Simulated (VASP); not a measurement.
VASP runs on Ru (hcp) share one base input (PBE GGA, plane waves, VASP's PBE PAW potentials (set 64)) and change the settings named in each case.

INCAR:
```
ALGO = Normal
EDIFF = 1E-6
ENCUT = 400
GGA = PE
ISIF = 2
ISMEAR = 1
LASPH = .TRUE.
LCHARG = .FALSE.
LMAXMIX = 4
LREAL = .FALSE.
LWAVE = .FALSE.
NELM = 100
PREC = Accurate
SIGMA = 0.1
SYSTEM = Ru
```

### POSCAR
```
Ru
1
    1.3821000000    -2.3938680000     0.0000000000
    1.3821000000     2.3938680000     0.0000000000
    0.0000000000     0.0000000000     4.3656000000
Ru
2
Direct
  0.3333330000   0.6666670000   0.2500000000
  0.6666670000   0.3333330000   0.7500000000
```

### KPOINTS
```
Automatic mesh
0
Gamma
14 14 8
0 0 0
```

POTCAR, in this order: Ru_pv (PBE.64 set). Program: vasp_std.

```json
[
 {"change": "base run", "E(σ→0) (eV/atom)": "-9.2006", "pressure (GPa)": "-14.27", "−TS (eV)": "-0.0016", "irreducible k-points": "120"},
 {"change": "KPOINTS 3×3×2 Γ-centred mesh", "E(σ→0) (eV/atom)": "-8.7947", "pressure (GPa)": "-7.12", "−TS (eV)": "0.0017", "irreducible k-points": "6"},
 {"change": "KPOINTS 7×7×4 Γ-centred mesh", "E(σ→0) (eV/atom)": "-9.1721", "pressure (GPa)": "-13.87", "−TS (eV)": "-0.0022", "irreducible k-points": "24"},
 {"change": "KPOINTS 9×9×5 Γ-centred mesh", "E(σ→0) (eV/atom)": "-9.2147", "pressure (GPa)": "-14.54", "−TS (eV)": "-0.0004", "irreducible k-points": "36"},
 {"change": "KPOINTS 12×12×7 Γ-centred mesh", "E(σ→0) (eV/atom)": "-9.2070", "pressure (GPa)": "-14.49", "−TS (eV)": "-0.0002", "irreducible k-points": "76"},
 {"change": "KPOINTS 15×15×9 Γ-centred mesh", "E(σ→0) (eV/atom)": "-9.2051", "pressure (GPa)": "-14.39", "−TS (eV)": "-0.0013", "irreducible k-points": "135"},
 {"change": "KPOINTS 16×16×9 Γ-centred mesh", "E(σ→0) (eV/atom)": "-9.2049", "pressure (GPa)": "-14.40", "−TS (eV)": "0.0009", "irreducible k-points": "150"},
 {"change": "KPOINTS 18×18×10 Γ-centred mesh", "E(σ→0) (eV/atom)": "?", "pressure (GPa)": "?", "−TS (eV)": "-0.0007", "irreducible k-points": "222"}
]
```

### Question
Fill in the missing entries.

### Answer

- KPOINTS 18×18×10 Γ-centred mesh, E(σ→0) (eV/atom): -9.2026
- KPOINTS 18×18×10 Γ-centred mesh, pressure (GPa): -14.36

Left out are runs that ran out of time, are held back, or changed the cell or the kind of run, fixed moments of cells without a moment, rows past the twelfth, gaps on odd meshes, pressures of charged cells and columns that move by less than the noise.

The compound is Ru in the hcp structure. The cell was not relaxed at this level.
